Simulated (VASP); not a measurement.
# GaS monolayer under biaxial strain, part 5 of 7

Aim: strain GaS monolayer in both directions of its plane and follow energy, thickness and gap.

VASP 6.6.1, plane waves and PAW; the level of theory is named at each step.

So far. Step 9 (Strained, atoms relaxed, biaxial strain -0.02): The run ended after 6 ionic steps, 0.014 eV below its first step, once the forces on the free atoms met EDIFFG = -0.015.

### 11. Strained, atoms relaxed, biaxial strain -0.01

This step: PBE with D3(BJ); plane waves and PAW (Ga, S) (VASP 6.6.1).

INCAR

```
SYSTEM = GaS
PREC = Normal
ENCUT = 350
EDIFF = 1E-06
NELM = 120
ISMEAR = 0
SIGMA = 0.03
LREAL = .FALSE.
ALGO = Fast
GGA = PE
IVDW = 12
NBANDS = 15
LORBIT = 11
LWAVE = .FALSE.
LCHARG = .FALSE.
KPAR = 4
IBRION = 2
NSW = 30
ISIF = 2
EDIFFG = -0.015
POTIM = 0.4
MAXMIX = 40
IDIPOL = 3
LDIPOL = .TRUE.
DIPOL = 0.5 0.5 0.5
```

POSCAR

```
GaS
1.0
    3.5671311466      0.0000000000      0.0000000000
   -1.7835655732      3.0892261915      0.0000000000
    0.0000000000      0.0000000000     22.0000000000
Ga S
2 2
Direct
    0.3333333333      0.6666666667      0.4442858712
    0.3333333333      0.6666666667      0.5557141288
    0.6666666667      0.3333333333      0.3942470002
    0.6666666667      0.3333333333      0.6057529998
```

KPOINTS

```
Automatic mesh
0
Gamma
12 12 1
0 0 0
```

PAW data sets: Ga and S (PBE family, release 64).

On the command line:

```console
$ mpirun -np 4 vasp_std
```

The log of the run:

```text
[... set-up lines as in an earlier step ...]
 entering main loop
       N       E                     dE             d eps       ncg     rms          rms(c)
DAV:   1     0.104679151287E+03    0.10468E+03   -0.48293E+03   570   0.629E+02
DAV:   2    -0.407069368580E+01   -0.10875E+03   -0.10336E+03   865   0.142E+02
DAV:   3    -0.168597340311E+02   -0.12789E+02   -0.12657E+02   787   0.573E+01
DAV:   4    -0.171799043508E+02   -0.32017E+00   -0.31972E+00   738   0.111E+01
[...]
RMM:  17    -0.166450239227E+02   -0.28839E-05   -0.93671E-07   410   0.417E-03    0.155E-03
RMM:  18    -0.166450287035E+02   -0.47808E-05   -0.36226E-07   379   0.281E-03    0.849E-04
RMM:  19    -0.166450293291E+02   -0.62560E-06   -0.14070E-07   288   0.162E-03
   1 F= -.17496272E+02 E0= -.17496272E+02  d E =-.174963E+02
[...]
2 F= -.17498717E+02 E0= -.17498717E+02  d E =-.244538E-02
[...]
3 F= -.17498724E+02 E0= -.17498724E+02  d E =-.245234E-02
[...]
4 F= -.17499159E+02 E0= -.17499159E+02  d E =-.434897E-03
[...]
5 F= -.17499836E+02 E0= -.17499836E+02  d E =-.111245E-02
[...]
reached required accuracy - stopping structural energy minimisation
```

Wall time 28 s (4 MPI ranks of Intel Xeon Platinum 8488C (Sapphire Rapids), shared host); peak memory 0.8 GiB.

From OUTCAR (step 11):

```text
 Edisp (eV)   -0.85013

 Edisp (eV)   -0.84827

  Total       0.75806     0.75806     0.03571     0.00000     0.00000     0.00000
  in kB       5.00980     5.00980     0.23597     0.00000     0.00000     0.00000
  external pressure =        3.42 kB  Pullay stress =        0.00 kB

 POSITION                                       TOTAL-FORCE (eV/Angst)
 -----------------------------------------------------------------------------------
     -0.00000      2.05948      9.77403         0.000000      0.000000     -0.007881
     -0.00000      2.05948     12.22597        -0.000000      0.000000      0.007881
      1.78357      1.02974      8.65484         0.000000      0.000000     -0.008379
      1.78357      1.02974     13.34516        -0.000000     -0.000000      0.008379
 -----------------------------------------------------------------------------------
    total drift:                                0.000007     -0.000004      0.000000

  FREE ENERGIE OF THE ION-ELECTRON SYSTEM (eV)
  ---------------------------------------------------
  free  energy   TOTEN  =       -17.4998364086 eV

  energy  without entropy=      -17.4998364086  energy(sigma->0) =      -17.49983641

[... 2 parts as in an earlier step ...]

[... 2 further parts left out ...]
[key lines of the parts left out:]
E-fermi :  -3.2834
```

Relaxation path:

```csv
step,energy less that of the first step (eV),largest force (eV/Å)
1,0.0000,0.1861
2,-0.0024,0.0590
3,-0.0025,0.0605
4,-0.0029,0.0470
5,-0.0036,0.0084
```

The atoms that moved most (Å):

| atom | dx | dy | dz | length |
| --- | --- | --- | --- | --- |
| S4 | 0.000 | 0.000 | 0.019 | 0.019 |
| S3 | 0.000 | 0.000 | -0.019 | 0.019 |

Final coordinates:

```
Ga S
1.0
     3.56713    0.00000    0.00000
    -1.78357    3.08923    0.00000
     0.00000    0.00000   22.00000
Ga S
2 2
Direct
  0.33333 0.66667 0.44427
  0.33333 0.66667 0.55573
  0.66667 0.33333 0.39340
  0.66667 0.33333 0.60660
```

The run ended after 5 ionic steps, 0.004 eV below its first step, once the forces on the free atoms met EDIFFG = -0.015.

### 12. Strained, levels with spin-orbit coupling, biaxial strain -0.01

This step: PBE with D3(BJ), spin-orbit coupling; plane waves and PAW (Ga, S) (VASP 6.6.1).

INCAR

```
SYSTEM = GaS
PREC = Normal
ENCUT = 350
EDIFF = 1E-06
NELM = 120
ISMEAR = 0
SIGMA = 0.03
LREAL = .FALSE.
ALGO = Fast
GGA = PE
IVDW = 12
LNONCOLLINEAR = .TRUE.
MAGMOM = 0 0 0 0 0 0 0 0 0 0 0 0
NBANDS = 30
GGA_COMPAT = .FALSE.
LASPH = .TRUE.
LSORBIT = .TRUE.
LWAVE = .FALSE.
LCHARG = .FALSE.
KPAR = 4
IDIPOL = 3
LDIPOL = .TRUE.
DIPOL = 0.5 0.5 0.5
LVHAR = .TRUE.
LVACPOTAV = .TRUE.
```

POSCAR

```
GaS
1.0
    3.5671311466      0.0000000000      0.0000000000
   -1.7835655732      3.0892261915      0.0000000000
    0.0000000000      0.0000000000     22.0000000000
Ga S
2 2
Direct
    0.3333333333      0.6666666667      0.4442741679
    0.3333333333      0.6666666667      0.5557258321
    0.6666666667      0.3333333333      0.3934016767
    0.6666666667      0.3333333333      0.6065983233
```

KPOINTS is that of step 11.

KPOINTS_OPT

```
Line mode
14
Line-mode
Reciprocal
  0.00000000   0.00000000   0.00000000 GAMMA
  0.50000000   0.00000000   0.00000000 M

  0.50000000   0.00000000   0.00000000 M
  0.33333333   0.33333333   0.00000000 K

  0.33333333   0.33333333   0.00000000 K
  0.00000000   0.00000000   0.00000000 GAMMA
```

On the command line:

```console
$ mpirun -np 4 vasp_ncl
```

The log of the run:

```text
[... set-up lines as in an earlier step ...]
 entering main loop
       N       E                     dE             d eps       ncg     rms          rms(c)
DAV:   1     0.110311591903E+03    0.11031E+03   -0.46850E+03  1860   0.633E+02
DAV:   2    -0.378103756802E+00   -0.11069E+03   -0.10568E+03  2694   0.150E+02
DAV:   3    -0.166124019567E+02   -0.16234E+02   -0.16049E+02  2346   0.621E+01
DAV:   4    -0.171820665543E+02   -0.56966E+00   -0.56762E+00  2458   0.141E+01
[...]
RMM:  18    -0.166659341367E+02   -0.31693E-05   -0.43723E-07  1738   0.296E-03    0.990E-04
RMM:  19    -0.166659399965E+02   -0.58599E-05   -0.37363E-07  1834   0.215E-03    0.617E-04
RMM:  20    -0.166659409855E+02   -0.98895E-06   -0.21947E-07  1537   0.140E-03
 [... a notice as in an earlier step ...]

   1 F= -.17514209E+02 E0= -.17514209E+02  d E =-.119153E-16  mag=    -0.0000     0.0000     0.0000
 Start KPOINTS_OPT (optional k-point list driver)
k-point batch [1-31\42]
       N       E                     dE             ncg
DAV:   1    -0.858128803367E+03   -0.12683E+05     1868
DAV:   2    -0.420699143864E+04   -0.33489E+04     2716
DAV:   3    -0.466832619093E+04   -0.46133E+03     2270
DAV:   4    -0.468457739520E+04   -0.16251E+02     2440
[...]
DAV:   8    -0.468504514752E+04   -0.29466E-04     2300
DAV:   9    -0.468504514880E+04   -0.12778E-05     1766
DAV:  10    -0.468504514895E+04   -0.15197E-06     1644
k-point batch [32-42\42]
       N       E                     dE             ncg
DAV:   1     0.991967610172E+04   -0.23981E+04      668
DAV:   2     0.881527746158E+04   -0.11044E+04      966
DAV:   3     0.864360506696E+04   -0.17167E+03      834
DAV:   4     0.863753565898E+04   -0.60694E+01      960
DAV:   5     0.863738317129E+04   -0.15249E+00      908
DAV:   6     0.863737745509E+04   -0.57162E-02      960
DAV:   7     0.863737727657E+04   -0.17852E-03      908
DAV:   8     0.863737726656E+04   -0.10013E-04      844
DAV:   9     0.863737726617E+04   -0.39292E-06      708
```

Elapsed: 2.1 min, on 4 MPI ranks; peak memory 2.2 GiB; 8.2 min of CPU time.

From OUTCAR (step 12):

```text
 Edisp (eV)   -0.84827

  Total       0.74403     0.74403     0.00761     0.00000     0.00000    -0.00000
  in kB       4.91711     4.91711     0.05030     0.00000     0.00000    -0.00000
  external pressure =        3.29 kB  Pullay stress =        0.00 kB

 POSITION                                       TOTAL-FORCE (eV/Angst)
 -----------------------------------------------------------------------------------
     -0.00000      2.05948      9.77403         0.000000     -0.000000      0.004176
     -0.00000      2.05948     12.22597         0.000000     -0.000000     -0.004176
      1.78357      1.02974      8.65484        -0.000000      0.000000     -0.007590
      1.78357      1.02974     13.34516        -0.000000      0.000000      0.007590
 -----------------------------------------------------------------------------------
    total drift:                                0.000008     -0.000005     -0.000000

  FREE ENERGIE OF THE ION-ELECTRON SYSTEM (eV)
  ---------------------------------------------------
  free  energy   TOTEN  =       -17.5142090903 eV

  energy  without entropy=      -17.5142090903  energy(sigma->0) =      -17.51420909

[... 2 parts as in an earlier step ...]

[... 1 further part left out ...]
[key lines of the parts left out:]
E-fermi :  -3.2475
```

### 13. Strained, atoms relaxed, biaxial strain 0

This step: PBE with D3(BJ); plane waves and PAW (Ga, S) (VASP 6.6.1).

INCAR

```
SYSTEM = GaS
PREC = Normal
ENCUT = 350
EDIFF = 1E-06
NELM = 120
ISMEAR = 0
SIGMA = 0.03
LREAL = .FALSE.
ALGO = Fast
GGA = PE
IVDW = 12
NBANDS = 15
LORBIT = 11
LWAVE = .FALSE.
LCHARG = .FALSE.
KPAR = 4
IBRION = 2
NSW = 30
ISIF = 2
EDIFFG = -0.015
POTIM = 0.4
MAXMIX = 40
IDIPOL = 3
LDIPOL = .TRUE.
DIPOL = 0.5 0.5 0.5
```

POSCAR

```
GaS
1.0
    3.6031627743      0.0000000000      0.0000000000
   -1.8015813871      3.1204304965      0.0000000000
    0.0000000000      0.0000000000     22.0000000000
Ga S
2 2
Direct
    0.3333333333      0.6666666667      0.4442858712
    0.3333333333      0.6666666667      0.5557141288
    0.6666666667      0.3333333333      0.3942470002
    0.6666666667      0.3333333333      0.6057529998
```

KPOINTS is that of step 12.

On the command line:

```console
$ mpirun -np 4 vasp_std
```

The log of the run:

```text
[... set-up lines as in an earlier step ...]
 entering main loop
       N       E                     dE             d eps       ncg     rms          rms(c)
[... 5 cycles as in an earlier step ...]
RMM:   6    -0.167417999031E+02    0.47092E+00   -0.64898E-01   570   0.365E+00    0.607E+00
RMM:   7    -0.166945996888E+02    0.47200E-01   -0.55260E-01   570   0.356E+00    0.122E+00
RMM:   8    -0.166731449310E+02    0.21455E-01   -0.63499E-02   570   0.147E+00    0.247E-01
RMM:   9    -0.166733014358E+02   -0.15650E-03   -0.64483E-03   571   0.577E-01    0.125E-01
[...]
RMM:  19    -0.166736195238E+02   -0.15640E-05   -0.11865E-07   289   0.158E-03    0.440E-04
RMM:  20    -0.166736220280E+02   -0.25042E-05   -0.40158E-08   247   0.138E-03    0.352E-04
RMM:  21    -0.166736228616E+02   -0.83368E-06   -0.25331E-08   238   0.129E-03
   1 F= -.17506929E+02 E0= -.17506929E+02  d E =-.175069E+02
[...]
reached required accuracy - stopping structural energy minimisation
```

It took 12 s on 4 MPI ranks; peak memory 0.77 GiB.

From OUTCAR (step 13):

```text
 Edisp (eV)   -0.83331

  Total      -0.00702    -0.00702     0.07971    -0.00000     0.00000     0.00000
  in kB      -0.04544    -0.04544     0.51630    -0.00000     0.00000     0.00000
  external pressure =        0.14 kB  Pullay stress =        0.00 kB

 POSITION                                       TOTAL-FORCE (eV/Angst)
 -----------------------------------------------------------------------------------
     -0.00000      2.08029      9.77429        -0.000000      0.000000     -0.013789
     -0.00000      2.08029     12.22571         0.000000      0.000000      0.013789
      1.80158      1.04014      8.67343         0.000000     -0.000000     -0.012999
      1.80158      1.04014     13.32657        -0.000000     -0.000000      0.012999
 -----------------------------------------------------------------------------------
    total drift:                                0.000012     -0.000007      0.000000

  FREE ENERGIE OF THE ION-ELECTRON SYSTEM (eV)
  ---------------------------------------------------
  free  energy   TOTEN  =       -17.5069287390 eV

  energy  without entropy=      -17.5069287390  energy(sigma->0) =      -17.50692874

[... 3 parts as in an earlier step ...]

[... 1 further part left out ...]
[key lines of the parts left out:]
E-fermi :  -3.2603
```

The start already met the threshold, so nothing moved, which says little where the restoring forces are soft.

### 14. Strained, levels with spin-orbit coupling, biaxial strain 0

This step: PBE with D3(BJ), spin-orbit coupling; plane waves and PAW (Ga, S) (VASP 6.6.1).

INCAR

```
SYSTEM = GaS
PREC = Normal
ENCUT = 350
EDIFF = 1E-06
NELM = 120
ISMEAR = 0
SIGMA = 0.03
LREAL = .FALSE.
ALGO = Fast
GGA = PE
IVDW = 12
LNONCOLLINEAR = .TRUE.
MAGMOM = 0 0 0 0 0 0 0 0 0 0 0 0
NBANDS = 30
GGA_COMPAT = .FALSE.
LASPH = .TRUE.
LSORBIT = .TRUE.
LWAVE = .FALSE.
LCHARG = .FALSE.
KPAR = 4
IDIPOL = 3
LDIPOL = .TRUE.
DIPOL = 0.5 0.5 0.5
LVHAR = .TRUE.
LVACPOTAV = .TRUE.
```

POSCAR is that of step 13.

KPOINTS is that of step 13.

KPOINTS_OPT is that of step 12.

On the command line:

```console
$ mpirun -np 4 vasp_ncl
```

The log of the run:

```text
[... set-up lines as in an earlier step ...]
 entering main loop
       N       E                     dE             d eps       ncg     rms          rms(c)
DAV:   1     0.109840475263E+03    0.10984E+03   -0.47136E+03  1884   0.634E+02
DAV:   2    -0.431193603632E+00   -0.11027E+03   -0.10543E+03  2678   0.148E+02
DAV:   3    -0.166472978335E+02   -0.16216E+02   -0.16036E+02  2400   0.617E+01
DAV:   4    -0.172021966409E+02   -0.55490E+00   -0.55309E+00  2444   0.139E+01
[...]
RMM:  18    -0.166879933527E+02   -0.10472E-05   -0.46504E-07  1761   0.327E-03    0.527E-04
RMM:  19    -0.166879991582E+02   -0.58055E-05   -0.50017E-07  1895   0.250E-03    0.672E-04
RMM:  20    -0.166879999857E+02   -0.82749E-06   -0.16508E-07  1604   0.146E-03
 [... a notice as in an earlier step ...]

   1 F= -.17521306E+02 E0= -.17521306E+02  d E =-.384179E-16  mag=     0.0000    -0.0000     0.0000
 Start KPOINTS_OPT (optional k-point list driver)
k-point batch [1-31\42]
       N       E                     dE             ncg
DAV:   1    -0.847149509492E+03   -0.12481E+05     1860
DAV:   2    -0.421576766249E+04   -0.33686E+04     2740
DAV:   3    -0.469029820070E+04   -0.47453E+03     2300
DAV:   4    -0.470673308467E+04   -0.16435E+02     2432
[...]
DAV:   8    -0.470721046584E+04   -0.39038E-04     2378
DAV:   9    -0.470721046706E+04   -0.12225E-05     1694
DAV:  10    -0.470721046721E+04   -0.15214E-06     1618
k-point batch [32-42\42]
       N       E                     dE             ncg
DAV:   1     0.978312171588E+04   -0.23168E+04      676
DAV:   2     0.867864718562E+04   -0.11045E+04      966
DAV:   3     0.850239356771E+04   -0.17625E+03      856
DAV:   4     0.849633363121E+04   -0.60599E+01      936
DAV:   5     0.849616062170E+04   -0.17301E+00      904
DAV:   6     0.849615353044E+04   -0.70913E-02      992
DAV:   7     0.849615332855E+04   -0.20190E-03      904
DAV:   8     0.849615331687E+04   -0.11676E-04      896
DAV:   9     0.849615331636E+04   -0.51018E-06      704
```

The job ended after 2.1 min (4 MPI ranks; peak memory 2.2 GiB).

From OUTCAR (step 14):

```text
 Edisp (eV)   -0.83331

  Total      -0.00985    -0.00985     0.04399    -0.00000    -0.00000     0.00000
  in kB      -0.06378    -0.06378     0.28494    -0.00000    -0.00000     0.00000
  external pressure =        0.05 kB  Pullay stress =        0.00 kB

 POSITION                                       TOTAL-FORCE (eV/Angst)
 -----------------------------------------------------------------------------------
     -0.00000      2.08029      9.77429         0.000000     -0.000000     -0.001384
     -0.00000      2.08029     12.22571         0.000000     -0.000000      0.001384
      1.80158      1.04014      8.67343        -0.000000      0.000000     -0.012420
      1.80158      1.04014     13.32657        -0.000000      0.000000      0.012420
 -----------------------------------------------------------------------------------
    total drift:                                0.000011     -0.000007      0.000000

  FREE ENERGIE OF THE ION-ELECTRON SYSTEM (eV)
  ---------------------------------------------------
  free  energy   TOTEN  =       -17.5213058631 eV

  energy  without entropy=      -17.5213058631  energy(sigma->0) =      -17.52130586

[... 2 parts as in an earlier step ...]

[... 1 further part left out ...]
[key lines of the parts left out:]
E-fermi :  -3.2341
```

### 15. Strained, atoms relaxed, biaxial strain 0.01

This step: PBE with D3(BJ); plane waves and PAW (Ga, S) (VASP 6.6.1).

INCAR

```
SYSTEM = GaS
PREC = Normal
ENCUT = 350
EDIFF = 1E-06
NELM = 120
ISMEAR = 0
SIGMA = 0.03
LREAL = .FALSE.
ALGO = Fast
GGA = PE
IVDW = 12
NBANDS = 15
LORBIT = 11
LWAVE = .FALSE.
LCHARG = .FALSE.
KPAR = 4
IBRION = 2
NSW = 30
ISIF = 2
EDIFFG = -0.015
POTIM = 0.4
MAXMIX = 40
IDIPOL = 3
LDIPOL = .TRUE.
DIPOL = 0.5 0.5 0.5
```

Edit POSCAR of step 14 so:

```diff
@@ -2,4 +2,4 @@
 1.0
-    3.6031627743      0.0000000000      0.0000000000
-   -1.8015813871      3.1204304965      0.0000000000
+    3.6391944020      0.0000000000      0.0000000000
+   -1.8195972010      3.1516348015      0.0000000000
     0.0000000000      0.0000000000     22.0000000000
```

KPOINTS is that of step 14.

On the command line:

```console
$ mpirun -np 4 vasp_std
```

The log of the run:

```text
[... set-up lines as in an earlier step ...]
 entering main loop
       N       E                     dE             d eps       ncg     rms          rms(c)
DAV:   1     0.103480151509E+03    0.10348E+03   -0.47629E+03   570   0.628E+02
DAV:   2    -0.322664155991E+01   -0.10671E+03   -0.10035E+03   829   0.138E+02
DAV:   3    -0.168337223416E+02   -0.13607E+02   -0.13458E+02   759   0.577E+01
DAV:   4    -0.172071011510E+02   -0.37338E+00   -0.37272E+00   789   0.117E+01
[...]
RMM:  19    -0.166810102780E+02   -0.17958E-05   -0.26686E-07   332   0.194E-03    0.561E-04
RMM:  20    -0.166810130382E+02   -0.27603E-05   -0.68789E-08   261   0.140E-03    0.208E-04
RMM:  21    -0.166810134107E+02   -0.37247E-06   -0.69322E-09   219   0.113E-03
   1 F= -.17496829E+02 E0= -.17496829E+02  d E =-.174968E+02
[...]
2 F= -.17498875E+02 E0= -.17498875E+02  d E =-.204566E-02
[...]
3 F= -.17498880E+02 E0= -.17498880E+02  d E =-.205084E-02
[...]
4 F= -.17499012E+02 E0= -.17499012E+02  d E =-.131865E-03
[...]
5 F= -.17499256E+02 E0= -.17499256E+02  d E =-.375725E-03
[...]
reached required accuracy - stopping structural energy minimisation
```

Elapsed: 40 s, on 4 MPI ranks; peak memory 0.87 GiB.

Parts of OUTCAR (step 15):

```text
 Edisp (eV)   -0.81626

 Edisp (eV)   -0.81720

  Total      -0.78031    -0.78031    -0.07384     0.00000     0.00000     0.00000
  in kB      -4.95463    -4.95463    -0.46886     0.00000     0.00000     0.00000
  external pressure =       -3.46 kB  Pullay stress =        0.00 kB

 POSITION                                       TOTAL-FORCE (eV/Angst)
 -----------------------------------------------------------------------------------
     -0.00000      2.10109      9.77058        -0.000000     -0.000000      0.007224
     -0.00000      2.10109     12.22942        -0.000000      0.000000     -0.007224
      1.81960      1.05054      8.68512         0.000000      0.000000      0.008058
      1.81960      1.05054     13.31488         0.000000     -0.000000     -0.008058
 -----------------------------------------------------------------------------------
    total drift:                                0.000002     -0.000001      0.000000

  FREE ENERGIE OF THE ION-ELECTRON SYSTEM (eV)
  ---------------------------------------------------
  free  energy   TOTEN  =       -17.4992558227 eV

  energy  without entropy=      -17.4992558227  energy(sigma->0) =      -17.49925582

[... 2 parts as in an earlier step ...]

[... 2 further parts left out ...]
[key lines of the parts left out:]
E-fermi :  -3.2416
```

The run ended after 5 ionic steps, 0.002 eV below its first step, once the forces on the free atoms met EDIFFG = -0.015.

[end of part 5 of 7]

[Lines on the potential files, build, host, timing and source positions are cut from VASP's logs without a mark.]

[Logs are printed without paths, hosts, clocks, repeated set-up lines and the standing remarks that a program may print on its own settings, such as how far it seeks lower states.]

[Hosts, paths, dates, database ids (printed as entryN), source tags and the programs' standing remarks are cut or masked in the printed files.]

[Runs that stopped without an error message from VASP are left out.]

[In band tables of VASP the shares of atoms and orbitals are scaled to a sum of 1 inside the atoms' spheres.]
